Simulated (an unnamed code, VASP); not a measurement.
# K2TlMoF6 in VASP and in the unnamed code

The input INCAR:

```
  ALGO = Normal
  EDIFF = 1E-7
  ENCUT = 520
  GGA = PE
  ISIF = 2
  ISMEAR = -1
  LASPH = T
  LCHARG = T
  LELF = T
  LREAL = F
  LVHAR = T
  LWAVE = F
  NBANDS = 54
  NELM = 100
  PREC = Accurate
  SIGMA = 0.0144
```

KPOINTS

```
k-points
0
Gamma
  4 4 4
```

Contents of POSCAR:

```
K2TlMoF6
1.0
    0.0000000000      4.5921350000      4.5921350000
    4.5921350000      0.0000000000      4.5921350000
    4.5921350000      4.5921350000      0.0000000000
Tl K F Mo
1 2 6 1
Direct
    0.5000000000      0.5000000000      0.5000000000
    0.2500000000      0.2500000000      0.2500000000
    0.7500000000      0.7500000000      0.7500000000
    0.7820000000      0.2180000000      0.2180000000
    0.2180000000      0.7820000000      0.2180000000
    0.2180000000      0.7820000000      0.7820000000
    0.7820000000      0.2180000000      0.7820000000
    0.2180000000      0.2180000000      0.7820000000
    0.7820000000      0.7820000000      0.2180000000
    0.0000000000      0.0000000000      0.0000000000
```

Input for the unnamed code:

```yaml
crystal:
  lattice:
    - [0.0, 4.592135, 4.592135]
    - [4.592135, 0.0, 4.592135]
    - [4.592135, 4.592135, 0.0]
  atoms:
    - { symbol: Tl, position: [0.5, 0.5, 0.5] }
    - { symbol: K, position: [0.25, 0.25, 0.25] }
    - { symbol: K, position: [0.75, 0.75, 0.75] }
    - { symbol: F, position: [0.782, 0.218, 0.218] }
    - { symbol: F, position: [0.218, 0.782, 0.218] }
    - { symbol: F, position: [0.218, 0.782, 0.782] }
    - { symbol: F, position: [0.782, 0.218, 0.782] }
    - { symbol: F, position: [0.218, 0.218, 0.782] }
    - { symbol: F, position: [0.782, 0.782, 0.218] }
    - { symbol: Mo, position: [0.0, 0.0, 0.0] }
  symmetry: { tolerance: 0.0003 }
kpoints:
  mp_grid: { grid: [4, 4, 4], shift: [0, 0, 0] }
magnetization:
  spin_polarized: false
scf:
  occupations: { method: fermi_dirac, width: 0.0144 }
hamiltonian:
  pseudopotentials: { kind: paw }
  xc: pbe
basis:
  ecutwfc: 420
output:
  forces: true
  stress: true
  eigenvalues: true
```

The cell was built by a generator and needn't be a form met in nature.

Alike in both runs: task single point; functional PBE; k mesh 4 × 4 × 4; occupations fermi-dirac, width 0.0144 eV; no spin polarisation.

|  | VASP | unnamed code |
| --- | --- | --- |
| version | VASP 6.6.1 | unnamed code |
| potentials or method | VASP PAW PBE potentials, release 64 (Tl_d, K_sv, F, Mo_sv) | PAW plane waves |
| plane-wave cutoff (eV) | 520 | 420 |
| valence electrons in the cell | 87 | 87 |

|  | VASP | unnamed code | unnamed code less VASP |
| --- | --- | --- | --- |
| gap on the k mesh at the Fermi level (eV) | none | none | - |
| pressure (GPa) | 3.7 | 3.6 | -0.05 |
| rms of the force components (eV/Å) | 0.303 | 0.269 | -0.0347 |

Atom by atom the forces differ by 0.035 eV/Å (rms over components). A gap of «none» marks a metal or a gap that the smearing closes. With one functional, cell and mesh, what is left measures potentials, basis and numerics.

Caveats: an odd number of electrons without spin polarisation forces a metal; a magnetic or distorted state may lie lower. Spin-orbit coupling is left out, which matters for the levels of Tl.

Cost of the runs:

|  | VASP | unnamed code |
| --- | --- | --- |
| wall time | not given | 3.9 s |
| run on | 1 core | 1 thread |
| processor | Intel Xeon Platinum 8488C (Sapphire Rapids) | Intel Xeon Platinum 8559C (Emerald Rapids) |
| launch command | `mpirun -np 1 vasp_std > vasp.out` | `dft run input.yaml --threads 1 --pin off --max-ram 2560MiB --backend cpu --events-out ev --progress --plain --runs-dir out` |

Each run was timed once on a shared host, so it is rough. A time includes anything else that the run computed. The unnamed code was a development build. These times show the scale of the cost.
